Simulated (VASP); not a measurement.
An input for the unnamed code (written as the equivalent of a VASP run, and not itself run):

Unnamed-code input:
```yaml
crystal:
  lattice:
    - [5.8373417, 0.0000000, 0.0000000]
    - [0.0000000, 5.8373417, 0.0000000]
    - [0.0000000, 0.0000000, 5.8373417]
  atoms:
    - { symbol: Cs, position: [0.0000000, 0.0000000, 0.0000000] }
    - { symbol: Sn, position: [0.5000000, 0.5000000, 0.5000000] }
    - { symbol: Br, position: [0.5000000, 0.0000000, 0.5000000] }
    - { symbol: Br, position: [0.0000000, 0.5000000, 0.5000000] }
    - { symbol: Br, position: [0.5000000, 0.5000000, 0.0000000] }
kpoints:
  mp_grid: { grid: [4, 4, 4] }
hamiltonian:
  xc: r2scan
  pseudopotentials: { kind: paw }
scf:
  occupations: { method: gaussian, width: 0.05 }
  max_iter: 100
relax:
  max_steps: 60
  f_tol: 0.02
  cell: {}
output: { forces: true, stress: true, eigenvalues: true }
```

Task: Write the VASP files for the same calculation (r2SCAN).

Result: One answer among several that fit: 
**INCAR**
```
! general
SYSTEM  = CsSnBr3
PREC    = Accurate
ENCUT   = 400   ! plane-wave cut-off (eV)
LREAL   = F   ! projection in real space or not
LASPH   = T

! electronic loop
EDIFF   = 1E-6
NELM    = 100   ! most electronic steps
ALGO    = Normal   ! blocked Davidson
LMAXMIX = 4
LMIXTAU = T

! smearing
ISMEAR  = 0   ! Gaussian
SIGMA   = 0.05   ! width (eV)

! functional
METAGGA = R2SCAN

! ions
IBRION  = 2
NSW     = 60   ! most ionic steps
ISIF    = 3
EDIFFG  = -0.02   ! ionic stop

! output
LWAVE   = F
LCHARG  = F
```

**POSCAR**
```
CsSnBr3
1.0
  5.8373417025   0.0000000000   0.0000000000
  0.0000000000   5.8373417025   0.0000000000
  0.0000000000   0.0000000000   5.8373417025
Cs Sn Br
1 1 3
Cartesian
  0.0000000000   0.0000000000   0.0000000000
  2.9186708512   2.9186708512   2.9186708512
  2.9186708512   0.0000000000   2.9186708512
  0.0000000000   2.9186708512   2.9186708512
  2.9186708512   2.9186708512   0.0000000000
```

### KPOINTS
```
Automatic mesh
0
Gamma
4 4 4
0 0 0
```

POTCAR, in this order: Cs_sv Sn_d Br (PBE.64 set). Program: vasp_std.

Limits of the translation: each code has its own PAW files, so the cut-off isn't converted (ENCUT is set for VASP's; basis.ecutwfc is left out, and the unnamed code then takes the one that its files recommend); the unnamed code stops its SCF on the density residual and VASP on the energy change (EDIFF).

The structure comes from a computed database's CsSnBr3 entry (Pm-3m); how it stands against other phases isn't given here. It was relaxed first. The start is the result of an earlier pass.
